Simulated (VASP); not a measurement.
# Hf2Pd5 (a cell with a defect) in VASP: a series of runs, part 2 of 2

VASP 6.6.1. Earlier steps stand in the parts before.

## 4. Single point, PBE

Contents of INCAR:

```
PREC = Accurate
ENCUT = 520
EDIFF = 1E-6
ISMEAR = -1
SIGMA = 0.05
LREAL = F
LASPH = T
NELM = 100
ALGO = Normal
ISIF = 2
LWAVE = F
LCHARG = F
GGA = PE
ISYM = 0
NBANDS = 44
```

Contents of KPOINTS:

```
Automatic mesh
0
Gamma
  2 4 4
  0.5 0.5 0.5
```

Contents of POSCAR:

```
Hf2Pd5
1.0
   -2.0384160000      6.0823810000      3.9151130000
    4.0094850000     -0.0086870000     -0.0203230000
    2.0210430000      1.9888220000     -3.8666080000
Hf Pd
2 5
Direct
    0.9881582290      0.0525134069      0.9688551046
    0.5254510736      0.0224359399      0.4768019835
    0.3553205183      0.3019625842      0.7546071893
    0.8841174865      0.2901256196      0.3489336499
    0.1123926964      0.7890255740      0.5953509484
    0.6246930694      0.7212252989      0.1050340493
    0.7546559467      0.5257823513      0.7241806857
```

Potentials or basis: VASP PAW PBE potentials, release 64 (Hf_pv, Pd).

On the command line:

```bash
> cat potpaw_PBE.64/Hf_pv/POTCAR potpaw_PBE.64/Pd/POTCAR > POTCAR
> mpirun -np 1 vasp_std > vasp.out
```

OUTCAR:

```text
PREC = Accurate
   ENCUT = 520
   EDIFF = 1E-6
   ISMEAR = -1
   LREAL = F
   LASPH = T
   NELM = 100
   ISIF = 2
   GGA = PE
   ISYM = 0

 ion  position               nearest neighbor table
   1  0.988  0.053  0.969-   7 2.68   4 2.70   4 2.73   5 2.73   6 2.76   5 2.78   4 2.79   5 2.83
                             7 2.86   3 2.90   2 3.80
   2  0.525  0.022  0.477-   6 2.59   3 2.67   4 2.70   3 2.72   7 2.72   6 2.76   7 2.78   6 2.84
                             5 3.08   3 3.26   1 3.80
   3  0.355  0.302  0.755-   5 2.62   2 2.67   2 2.72   5 2.81   1 2.90   7 2.90   6 2.99   6 3.20
                             2 3.26
   4  0.884  0.290  0.349-   1 2.70   2 2.70   6 2.72   1 2.73   5 2.73   5 2.77   7 2.78   7 2.79
                             1 2.79   7 2.82   6 3.05
   5  0.112  0.789  0.595-   3 2.62   7 2.70   1 2.73   4 2.73   4 2.77   1 2.78   3 2.81   1 2.83
                             2 3.08
   6  0.625  0.721  0.105-   2 2.59   7 2.69   4 2.72   2 2.76   1 2.76   7 2.77   2 2.84   7 2.94
                             3 2.99   4 3.05   3 3.20
   7  0.755  0.526  0.724-   1 2.68   6 2.69   5 2.70   2 2.72   6 2.77   4 2.78   2 2.78   4 2.79
                             4 2.82   1 2.86   3 2.90   6 2.94

IMPORTANT INFORMATION: All symmetrisations will be switched off!
NOSYMM: (Re-)initialisation of all symmetry stuff for point group C_1.

----------------------------------------------------------------------------------------

                                     Primitive cell

  volume of cell :     125.1836

  direct lattice vectors                    reciprocal lattice vectors
    -2.038416000  6.082381000  3.915113000     0.000591196  0.123514886  0.063839922
     4.009485000 -0.008687000 -0.020323000     0.250069944 -0.000246487  0.130582643
     2.021043000  1.988822000 -3.866608000    -0.000715762  0.125065624 -0.194670192

  length of vectors
     7.515225094  4.009545916  4.794860288     0.139038887  0.282111440  0.231383678

  position of ions in fractional coordinates (direct lattice)
[... 103 lines left out ...]
  Thomas-Fermi vector in A             =   2.476375
   LORBIT       =      0    0 simple, 1 ext, 2 COOP (PROOUT), +10 PAW based schemes
   GGA     = PE    functional components
   LHFCALC =     F    Hartree Fock is set to
   AEXX    =    0.0000 exact exchange contribution
   IVDW    =     0    specifies the selected vdW correction
   LEPSILON=     F    determine dielectric tensor
   LRPA    =     F    only Hartree local field effects (RPA)
 non-spin polarized calculation
  energy-cutoff  :      520.00
  volume of cell :      125.18
 maximum number of plane-waves:      3391
   NGX = 27   NGY = 15   NGZ = 17

 number of electron      70.0000003 magnetization

 Free energy of the ion-electron system (eV)
  ---------------------------------------------------
  ext. energy  EPLUGINS =         0.00000000
  ---------------------------------------------------
  free energy    TOTEN  =       -49.76596099 eV

  energy without entropy =      -49.73992434  energy(sigma->0) =      -49.75294267

 E-fermi :   7.6417     XC(G=0): -12.0045

 val. band max:        7.5670731734   @ k =   0.2500   0.3750   0.3750
 cond. band min:       7.6556300432   @ k =  -0.2500   0.1250   0.1250
 fundamental gap:      0.0885568698
 Fermi energy:         7.6416583021

 k-point     1 :       0.2500    0.1250    0.1250
  band No.  band energies     occupation
      1     -23.6771      2.00000
      2     -23.6414      2.00000
      3     -23.6172      2.00000
      4     -23.5943      2.00000
      5     -23.5312      2.00000
      6     -23.4822      2.00000
[... 741 lines left out ...]
     43      10.8679      0.00000
     44      11.1662      0.00000

------------------------ aborting loop because EDIFF is reached ----------------------------------------

  FORCE on cell =-STRESS in cart. coord.  units (eV):
  Direction    XX          YY          ZZ          XY          YZ          ZX
  --------------------------------------------------------------------------------------
  -------------------------------------------------------------------------------------
  Total        5.2970587      1.7667824      3.8140033     -0.5946133     -0.0828792      0.1136264
  in kB       67.7950626     22.6123837     48.8139944     -7.6102320     -1.0607403      1.4542610
  external PRESSURE =      46.4071469 kB  Pullay stress =       0.0000000 kB

 VOLUME and BASIS-vectors are now :
 -----------------------------------------------------------------------------
  energy-cutoff  :      520.00
  volume of cell :      125.18
      direct lattice vectors                 reciprocal lattice vectors
    -2.038416000  6.082381000  3.915113000     0.000591196  0.123514886  0.063839922
     4.009485000 -0.008687000 -0.020323000     0.250069944 -0.000246487  0.130582643
     2.021043000  1.988822000 -3.866608000    -0.000715762  0.125065624 -0.194670192

 POSITION                                       TOTAL-FORCE (eV/Angst)
 -----------------------------------------------------------------------------------
      0.15437      7.93678      0.12150        -0.619805      0.939177      0.299057
     -0.01749      4.14407      0.21314        -0.400956     -1.492345     -0.307162
      2.01152      3.65935     -1.53279         0.272314      1.197488     -0.625567
      0.06627      6.06899      2.10633        -0.212656      0.141903      0.278224
      4.13771      1.86081     -1.87799        -0.358974      0.557163      0.732610
      1.83064      4.00225      2.02496         1.542305     -0.907782      0.025847
      2.03341      6.02580      0.14375        -0.222227     -0.435604     -0.403009
 -----------------------------------------------------------------------------------
    total drift:                                0.000264      0.000300      0.000567

  FREE ENERGIE OF THE ION-ELECTRON SYSTEM (eV)
  ---------------------------------------------------
  free  energy   TOTEN  =       -49.7659609943 eV

  energy  without entropy=      -49.7399243404  energy(sigma->0) =      -49.75294267
```

OSZICAR:

```text
N       E                     dE             d eps       ncg     rms          rms(c)
DAV:   1     0.448820510203E+03    0.44882E+03   -0.35920E+04  1408   0.155E+03
DAV:   2    -0.314155383301E+02   -0.48024E+03   -0.46179E+03  1488   0.381E+02
DAV:   3    -0.518667405802E+02   -0.20451E+02   -0.20055E+02  1668   0.679E+01
DAV:   4    -0.522797082796E+02   -0.41297E+00   -0.41077E+00  1712   0.998E+00
DAV:   5    -0.522891154021E+02   -0.94071E-02   -0.94008E-02  1640   0.147E+00    0.712E+01
DAV:   6    -0.502098655446E+02    0.20792E+01   -0.33825E+00  1580   0.942E+00    0.424E+01
DAV:   7    -0.499084880340E+02    0.30138E+00   -0.36457E+00  1680   0.961E+00    0.617E+00
DAV:   8    -0.498451538564E+02    0.63334E-01   -0.10797E+00  1660   0.919E+00    0.266E+00
DAV:   9    -0.497698088863E+02    0.75345E-01   -0.38204E-01  1584   0.568E+00    0.191E+00
DAV:  10    -0.497663375327E+02    0.34714E-02   -0.51832E-02  1628   0.149E+00    0.343E-01
DAV:  11    -0.497660050273E+02    0.33251E-03   -0.44794E-03  1660   0.494E-01    0.468E-01
DAV:  12    -0.497659928885E+02    0.12139E-04   -0.40914E-04  1652   0.158E-01    0.107E-01
DAV:  13    -0.497659754653E+02    0.17423E-04   -0.23636E-04  1680   0.164E-01    0.472E-02
DAV:  14    -0.497659611273E+02    0.14338E-04   -0.42464E-05  1660   0.709E-02    0.347E-02
DAV:  15    -0.497659609943E+02    0.13300E-06   -0.65768E-06  1592   0.177E-02
   1 F= -.49765961E+02 E0= -.49752943E+02  d E =-.260367E-01
```

stdout:

```text
POSCAR found type information on POSCAR HfPd
 POSCAR found :  2 types and       7 ions
 scaLAPACK will be used
 LDA part: xc-table for (Slater+PW92), standard interpolation
 POSCAR, INCAR and KPOINTS ok, starting setup
 FFT: planning ... GRIDC
 FFT: planning ... GRID_SOFT
 FFT: planning ... GRID
 WAVECAR not read
 entering main loop
```

It took 2.4 min on 1 thread of Intel Xeon Platinum 8375C at 2.90GHz (Ice Lake), shared host; peak memory 0.26 GiB.

What came out:

```
Free energy            : -49.7660 eV
Pressure               : 4.6 GPa
Largest force          : 1.790 eV/Å
Band gap on the k mesh : none (metal or under the smearing width)
```

Forces in eV/Å, atoms in the order of the input:
```
Hf  -0.620  0.939  0.299
Hf  -0.401 -1.492 -0.307
Pd   0.272  1.197 -0.626
Pd  -0.213  0.142  0.278
Pd  -0.359  0.557  0.733
Pd   1.542 -0.908  0.026
Pd  -0.222 -0.436 -0.403
```

Caveat: the k mesh is coarse (spacing up to 0.44 Å⁻¹), so the values aren't converged.
